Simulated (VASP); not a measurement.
# Band edges against the vacuum: CdTe(110)

Aim: ionisation energy and electron affinity of CdTe(110), from a slab and a bulk run lined up through core potentials.

Method: PBEsol; plane waves and PAW (Cd, Te), in VASP 6.6.1.

## (1) The structure

The structure is cubic, space group F-43m (No. 216). The conventional cell has a = 6.480 Å, b = 6.480 Å, c = 6.480 Å, α = 90.00°, β = 90.00°, γ = 90.00°. Cd has 4 Te at 2.81 Å nearest. Te has 4 Cd at 2.81 Å nearest. Farther neighbours and most contacts between anions are not listed.

As a file:

```cif
data_structure
_symmetry_space_group_name_H-M 'P 1'
_symmetry_Int_Tables_number 1
_cell_length_a 4.5821
_cell_length_b 4.5821
_cell_length_c 4.5821
_cell_angle_alpha 60.000
_cell_angle_beta 60.000
_cell_angle_gamma 60.000
_cell_volume 68.02
loop_
_atom_site_label
_atom_site_type_symbol
_atom_site_fract_x
_atom_site_fract_y
_atom_site_fract_z
_atom_site_occupancy
Cd1 Cd 0.00000 0.00000 0.00000 1
Te2 Te 0.25000 0.25000 0.25000 1
```

## (2) Relaxing the bulk crystal

First cell and atoms are relaxed at a raised cutoff, so that later runs start from this functional's own cell.

File INCAR:

```
SYSTEM = CdTe
PREC = Accurate
ENCUT = 360
EDIFF = 1E-06
NELM = 120
ISMEAR = 0
SIGMA = 0.03
LREAL = .FALSE.
ALGO = Normal
GGA = PS
NBANDS = 15
LORBIT = 11
LWAVE = .FALSE.
LCHARG = .FALSE.
KPAR = 4
LASPH = .TRUE.
IBRION = 2
NSW = 40
ISIF = 3
EDIFFG = -0.02
POTIM = 0.4
```

File POSCAR:

```
CdTe
1.0
    0.0000000000      3.2400000000      3.2400000000
    3.2400000000      0.0000000000      3.2400000000
    3.2400000000      3.2400000000      0.0000000000
Cd Te
1 1
Direct
    0.0000000000      0.0000000000      0.0000000000
    0.2500000000      0.2500000000      0.2500000000
```

File KPOINTS:

```
Automatic mesh
0
Gamma
5 5 5
0 0 0
```

Potentials, in the order of the species: Cd and Te (PBE family, release 64).

Started as:

```bash
$ mpirun -np 4 vasp_std
```

What it wrote:

```text
[banner, memory and clock lines left out]
running    4 mpi-ranks, on    1 nodes
 distrk:  each k-point on    1 cores,    4 groups
 distr:  one band on    1 cores,    1 groups

 POSCAR found type information on POSCAR CdTe
 POSCAR found :  2 types and       2 ions
|                                                                             |
|               ----> ADVICE to this user running VASP <----                  |
|                                                                             |
|     You enforced a specific xc type in the INCAR file but a different       |
|     [... a line on the potential file left out ...]
|     I HOPE YOU KNOW WHAT YOU ARE DOING!                                     |
|                                                                             |

 LDA part: xc-table for (Slater+PW92), standard interpolation
 POSCAR, INCAR and KPOINTS ok, starting setup
 FFT: planning ... GRIDC
 FFT: planning ... GRID_SOFT
 FFT: planning ... GRID
 WAVECAR not read
 entering main loop
       N       E                     dE             d eps       ncg     rms          rms(c)
DAV:   1     0.797092913759E+02    0.79709E+02   -0.68544E+03   300   0.773E+02
DAV:   2    -0.293558652194E+01   -0.82645E+02   -0.79437E+02   370   0.216E+02
DAV:   3    -0.570246863506E+01   -0.27669E+01   -0.27642E+01   342   0.422E+01
DAV:   4    -0.572979681654E+01   -0.27328E-01   -0.27327E-01   436   0.350E+00
DAV:   5    -0.572985385337E+01   -0.57037E-04   -0.57037E-04   377   0.148E-01    0.552E+00
DAV:   6    -0.548903799039E+01    0.24082E+00   -0.44968E-01   321   0.870E+00    0.463E+00
DAV:   7    -0.546933229323E+01    0.19706E-01   -0.10774E-01   349   0.223E+00    0.186E+00
DAV:   8    -0.546831188749E+01    0.10204E-02   -0.10317E-02   328   0.121E+00    0.518E-01
DAV:   9    -0.546827980201E+01    0.32085E-04   -0.77667E-04   363   0.303E-01    0.124E-01
DAV:  10    -0.546831165866E+01   -0.31857E-04   -0.11083E-04   314   0.100E-01    0.568E-02
DAV:  11    -0.546833731106E+01   -0.25652E-04   -0.50405E-05   343   0.436E-02    0.390E-02
DAV:  12    -0.546833527173E+01    0.20393E-05   -0.40389E-06   321   0.146E-02    0.204E-02
DAV:  13    -0.546833512379E+01    0.14794E-06   -0.48472E-07   248   0.367E-03
   1 F= -.54683351E+01 E0= -.54683351E+01  d E =-.546834E+01
 curvature:   0.00 expect dE= 0.000E+00 dE for cont linesearch  0.000E+00
 trial: gam= 0.00000 g(F)=  0.978E-45 g(S)=  0.586E-04 ort = 0.000E+00 (trialstep = 0.100E+01)
 search vector abs. value=  0.586E-04
 reached required accuracy - stopping structural energy minimisation
```

It took 2.6 s on 4 MPI ranks of AMD EPYC 9R45, shared host; peak memory 0.49 GiB; 8.1 s of CPU time.

The logs omit lines about the potential files and the build; timing stands in the text.

From OUTCAR (step 2):

```text
ion  position               nearest neighbor table
   1  0.000  0.000  0.000-   2 2.81   2 2.81   2 2.81   2 2.81
   2  0.250  0.250  0.250-   1 2.81   1 2.81   1 2.81   1 2.81

  LATTYP: Found a face centered cubic cell.
 ALAT       =     6.4800000000

 Subroutine GETGRP returns: Found 24 space group operations
 (whereof 24 operations were pure point group operations)

The static configuration has the point symmetry T_d .

 Found     10 irreducible k-points:

   k-points           NKPTS =     10   k-points in BZ     NKDIM =     10   number of bands    NBANDS=     15

   dimension x,y,z NGX =    28 NGY =   28 NGZ =   28
   dimension x,y,z NGXF=    56 NGYF=   56 NGZF=   56

   ENCUT  =  360.0 eV  26.46 Ry    5.14 a.u.   7.09  7.09  7.09*2*pi/ulx,y,z

   NELECT =      18.0000    total number of electrons

 k-points in reciprocal lattice and weights: Automatic mesh
   0.00000000  0.00000000  0.00000000       0.008
   0.20000000  0.00000000  0.00000000       0.064
   0.40000000  0.00000000  0.00000000       0.064
   0.20000000  0.20000000  0.00000000       0.048
   0.40000000  0.20000000  0.00000000       0.192
  -0.40000000  0.20000000  0.00000000       0.192
  -0.20000000  0.20000000  0.00000000       0.096
   0.40000000  0.40000000  0.00000000       0.048
  -0.40000000  0.40000000  0.00000000       0.096
  -0.40000000  0.40000000  0.20000000       0.192

 average (electrostatic) potential at core
       1 -38.9532       2 -91.2327

 E-fermi :   2.3886

 k-point     1 :       0.0000    0.0000    0.0000
  band No.  band energies     occupation
    ...
      5      -5.7688      2.00000
      6      -5.7688      2.00000
      7       2.2268      2.00000
      8       2.2268      2.00000
      9       2.2268      2.00000
     10       2.8817      0.00000
     11       6.7632      0.00000
     12       6.7632      0.00000
     13       6.7632      0.00000
     14       9.5192      0.00000
    ...

 k-point     2 :       0.2000    0.0000    0.0000
  band No.  band energies     occupation
    ...
      5      -5.7698      2.00000
      6      -5.7698      2.00000
      7       0.0405      2.00000
      8       1.9142      2.00000
      9       1.9142      2.00000
     10       4.0923      0.00000
     11       7.0655      0.00000
     12       7.2021      0.00000
     13       7.2021      0.00000
     14      10.5229      0.00000
    ...

 k-point     3 :       0.4000    0.0000    0.0000
  band No.  band energies     occupation
    ...
      5      -5.7627      2.00000
      6      -5.5327      2.00000
      7      -1.9260      2.00000
      8       1.5032      2.00000
      9       1.5032      2.00000
     10       3.9958      0.00000
     11       7.3734      0.00000
     12       7.3734      0.00000
     13       8.9466      0.00000
     14      10.2657      0.00000
    ...

  Total        0.0318190      0.0318190      0.0318190      0.0000000      0.0000000      0.0000000
  in kB        0.7494329      0.7494329      0.7494329      0.0000000      0.0000000      0.0000000
  external PRESSURE =       0.7494329 kB  Pullay stress =       0.0000000 kB

  energy-cutoff  :      360.00
  volume of cell :       68.02
      direct lattice vectors                 reciprocal lattice vectors
     0.000000000  3.240000000  3.240000000    -0.154320988  0.154320988  0.154320988
     3.240000000  0.000000000  3.240000000     0.154320988 -0.154320988  0.154320988
     3.240000000  3.240000000  0.000000000     0.154320988  0.154320988 -0.154320988

 POSITION                                       TOTAL-FORCE (eV/Angst)
 -----------------------------------------------------------------------------------
      0.00000      0.00000      0.00000         0.000000      0.000000      0.000000
      1.62000      1.62000      1.62000        -0.000000     -0.000000     -0.000000
 -----------------------------------------------------------------------------------
    total drift:                               -0.000002     -0.000002     -0.000002

  FREE ENERGIE OF THE ION-ELECTRON SYSTEM (eV)
  ---------------------------------------------------
  free  energy   TOTEN  =        -5.4683351238 eV

  energy  without entropy=       -5.4683351238  energy(sigma->0) =       -5.46833512

 reached required accuracy - stopping structural energy minimisation

 total charge
# of ion       s       p       d       tot
------------------------------------------
    1        0.471   0.321   9.516  10.308
    2        1.350   2.052   0.021   3.424
--------------------------------------------------
tot          1.821   2.373   9.537  13.732

[... 3 further parts left out ...]
```

The PAW data sets were made with PBE, which is usual practice but a small mismatch for other functionals. The run keeps the 24 symmetry operations of its start, so it cannot find a distortion of lower symmetry.

Little changed from the start: no atom moved by 0.005 Å and no cell edge by 0.1 %.

This step gave:

```yaml
electronic_steps: 13
electrons: 18
free_energy_toten: -5.468 eV
fermi_energy: 2.389 eV
```

The start already met the threshold, so nothing moved.

## (3) Band edges of the bulk

A static bulk run at the slab's cutoff gives the band edges and the core potentials that tie them to the slab.

File INCAR:

```
SYSTEM = CdTe
PREC = Normal
ENCUT = 320
EDIFF = 1E-06
NELM = 120
ISMEAR = 0
SIGMA = 0.03
LREAL = .FALSE.
ALGO = Normal
GGA = PS
NBANDS = 15
LORBIT = 11
LWAVE = .FALSE.
LCHARG = .FALSE.
KPAR = 4
LASPH = .TRUE.
```

POSCAR is that of step 2.

File KPOINTS:

```
Automatic mesh
0
Gamma
12 12 12
0 0 0
```

Started as:

```bash
$ mpirun -np 4 vasp_std
```

What it wrote:

```text
[banner, memory and clock lines left out]
running    4 mpi-ranks, on    1 nodes
 distrk:  each k-point on    1 cores,    4 groups
 distr:  one band on    1 cores,    1 groups

 POSCAR found type information on POSCAR CdTe
 POSCAR found :  2 types and       2 ions
 [... a notice as in an earlier step ...]

 LDA part: xc-table for (Slater+PW92), standard interpolation
 POSCAR, INCAR and KPOINTS ok, starting setup
 FFT: planning ... GRIDC
 FFT: planning ... GRID_SOFT
 FFT: planning ... GRID
 WAVECAR not read
 entering main loop
       N       E                     dE             d eps       ncg     rms          rms(c)
DAV:   1     0.735865424602E+02    0.73587E+02   -0.64118E+03  2208   0.700E+02
DAV:   2    -0.328185486174E+01   -0.76868E+02   -0.74153E+02  2573   0.206E+02
DAV:   3    -0.572147968161E+01   -0.24396E+01   -0.24363E+01  2650   0.387E+01
DAV:   4    -0.574556328026E+01   -0.24084E-01   -0.24083E-01  3275   0.318E+00
DAV:   5    -0.574560582318E+01   -0.42543E-04   -0.42543E-04  2755   0.120E-01    0.563E+00
DAV:   6    -0.551147075360E+01    0.23414E+00   -0.43451E-01  2412   0.838E+00    0.471E+00
DAV:   7    -0.549188890963E+01    0.19582E-01   -0.10372E-01  2426   0.216E+00    0.184E+00
DAV:   8    -0.549074929743E+01    0.11396E-02   -0.98969E-03  2468   0.116E+00    0.504E-01
DAV:   9    -0.549067956123E+01    0.69736E-04   -0.74860E-04  2573   0.295E-01    0.118E-01
DAV:  10    -0.549070521290E+01   -0.25652E-04   -0.10066E-04  2587   0.934E-02    0.537E-02
DAV:  11    -0.549072739028E+01   -0.22177E-04   -0.44454E-05  2385   0.417E-02    0.384E-02
DAV:  12    -0.549072560091E+01    0.17894E-05   -0.34760E-06  2566   0.133E-02    0.198E-02
DAV:  13    -0.549072545422E+01    0.14669E-06   -0.40727E-07  1619   0.332E-03
   1 F= -.54907255E+01 E0= -.54907255E+01  d E =-.171128E-20
```

Run time: 3.8 s. Hardware: 4 MPI ranks; peak memory 0.5 GiB.

OUTCAR, selected parts (step 3):

```text
The static configuration has the point symmetry T_d .

 Found     72 irreducible k-points:

   k-points           NKPTS =     72   k-points in BZ     NKDIM =     72   number of bands    NBANDS=     15

   dimension x,y,z NGX =    20 NGY =   20 NGZ =   20
   dimension x,y,z NGXF=    40 NGYF=   40 NGZF=   40

   ENCUT  =  320.0 eV  23.52 Ry    4.85 a.u.   6.68  6.68  6.68*2*pi/ulx,y,z

   NELECT =      18.0000    total number of electrons

 E-fermi :   2.4002

 k-point     1 :       0.0000    0.0000    0.0000
  band No.  band energies     occupation
    ...
      5      -5.7549      2.00000
      6      -5.7549      2.00000
      7       2.2168      2.00000
      8       2.2168      2.00000
      9       2.2168      2.00000
     10       2.8755      0.00000
     11       6.7602      0.00000
     12       6.7602      0.00000
     13       6.7603      0.00000
     14       9.5120      0.00000
    ...

 k-point     2 :       0.0833    0.0000    0.0000
  band No.  band energies     occupation
    ...
      5      -5.7554      2.00000
      6      -5.7554      2.00000
      7       1.4683      2.00000
      8       2.1512      2.00000
      9       2.1512      2.00000
     10       3.4776      0.00000
     11       6.7061      0.00000
     12       6.8625      0.00000
     13       6.8626      0.00000
     14       9.9099      0.00000
    ...

  Total        0.1121373      0.1121373      0.1121373     -0.0000000      0.0000000      0.0000000
  in kB        2.6411668      2.6411668      2.6411668     -0.0000000      0.0000000      0.0000000
  external PRESSURE =       2.6411668 kB  Pullay stress =       0.0000000 kB

  energy-cutoff  :      320.00
  volume of cell :       68.02
      direct lattice vectors                 reciprocal lattice vectors
     0.000000000  3.240000000  3.240000000    -0.154320988  0.154320988  0.154320988
     3.240000000  0.000000000  3.240000000     0.154320988 -0.154320988  0.154320988
     3.240000000  3.240000000  0.000000000     0.154320988  0.154320988 -0.154320988

 POSITION                                       TOTAL-FORCE (eV/Angst)
 -----------------------------------------------------------------------------------
      0.00000      0.00000      0.00000         0.000000     -0.000000     -0.000000
      1.62000      1.62000      1.62000        -0.000000      0.000000      0.000000
 -----------------------------------------------------------------------------------
    total drift:                               -0.000017     -0.000017     -0.000018

  FREE ENERGIE OF THE ION-ELECTRON SYSTEM (eV)
  ---------------------------------------------------
  free  energy   TOTEN  =        -5.4907254542 eV

  energy  without entropy=       -5.4907254542  energy(sigma->0) =       -5.49072545

 total charge
# of ion       s       p       d       tot
------------------------------------------
    1        0.475   0.320   9.503  10.298
    2        1.353   2.046   0.022   3.420
--------------------------------------------------
tot          1.828   2.366   9.524  13.718

[... 3 parts as in an earlier step ...]

[... 6 further parts left out ...]
```

The gap is read on the k-mesh alone, so it is an upper bound where the band edges lie off the mesh.

Numbers from this step:

```
free energy (TOTEN)            : -5.491 eV
Fermi energy                   : 2.400 eV
metallic                       : no
gap on the k-mesh              : 0.6587 eV
least direct gap on the k-mesh : 0.6587 eV
```

[end of part 1 of 3]

[Lines on the potential files, build, host, timing and source positions are cut from VASP's logs without a mark.]

[Logs are printed without paths, hosts, clocks, repeated set-up lines and the standing remarks that a program may print on its own settings, such as how far it seeks lower states.]

[Hosts, paths, dates, database ids (printed as entryN), source tags and the programs' standing remarks are cut or masked in the printed files.]

[Runs that stopped without an error message from VASP are left out.]

[In band tables of VASP the shares of atoms and orbitals are scaled to a sum of 1 inside the atoms' spheres.]
